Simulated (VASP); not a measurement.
VASP runs on YBRh3 (space group Pm-3m) share one base input (PBEsol GGA, plane waves, VASP's PBE PAW potentials (set 64)) and change the settings named in each case.

KPOINTS:
```
Automatic mesh
0
Gamma
7 7 7
0 0 0
```

### INCAR
```
! general
SYSTEM =YBRh3
PREC   =Accurate
ENCUT  =400   ! plane-wave cut-off (eV)
LREAL  =.FALSE.   ! projection in real space or not
LASPH  =.TRUE.   ! aspherical one-centre terms

! electronic loop
EDIFF  =1E-6   ! SCF stop (eV)
NELM   =100   ! most electronic steps
ALGO   =Normal
LMAXMIX=4

! smearing
ISMEAR =0
SIGMA  =0.136   ! width (eV)

! functional
GGA    =PS

! ions
ISIF   =2

! output
LWAVE  =.FALSE.
LCHARG =.FALSE.
```

File POSCAR:
```
YBRh3
1
    4.1788200000     0.0000000000     0.0000000000
    0.0000000000     4.1788200000     0.0000000000
    0.0000000000     0.0000000000     4.1788200000
Y B Rh
1 1 3
Direct
  0.0000000000   0.0000000000   0.0000000000
  0.5000000000   0.5000000000   0.5000000000
  0.0000000000   0.5000000000   0.5000000000
  0.5000000000   0.0000000000   0.5000000000
  0.5000000000   0.5000000000   0.0000000000
```

POTCAR, in this order: Y_sv B Rh_pv (PBE.64 set). Program: vasp_std.

```csv
change,E(σ→0) (eV/atom),pressure (GPa),−TS (eV)
base run,-8.4296,-4.71,-0.0406
"GGA removed, POTCAR Y_sv B Rh_pv (LDA.64 set)",-8.8630,-8.89,-0.0395
"GGA_COMPAT = .FALSE., LNONCOLLINEAR = .TRUE., LSORBIT = .TRUE., MAGMOM = 0.0 0.0 0.0 0.0 0.0 0.0 0.0 0.0 0.0 0.0 0.0 0.0 0.0 0.0 0.0, program vasp_ncl",-8.5288,-4.60,-0.0407
KPOINTS 5×5×5 Γ-centred mesh,-8.4322,-4.81,-0.0313
```
 Energies of different potentials or functionals have different zeros.  At 400 eV the pressure can carry a Pulay error.

Left out are runs that ran out of time, are held back, or changed the cell or the kind of run, fixed moments of cells without a moment, rows past the twelfth, gaps on odd meshes, pressures of charged cells and columns that move by less than the noise.

The structure comes from a computed database's YBRh3 entry (Pm-3m); how it stands against other phases isn't given here. The cell was not relaxed at this level.
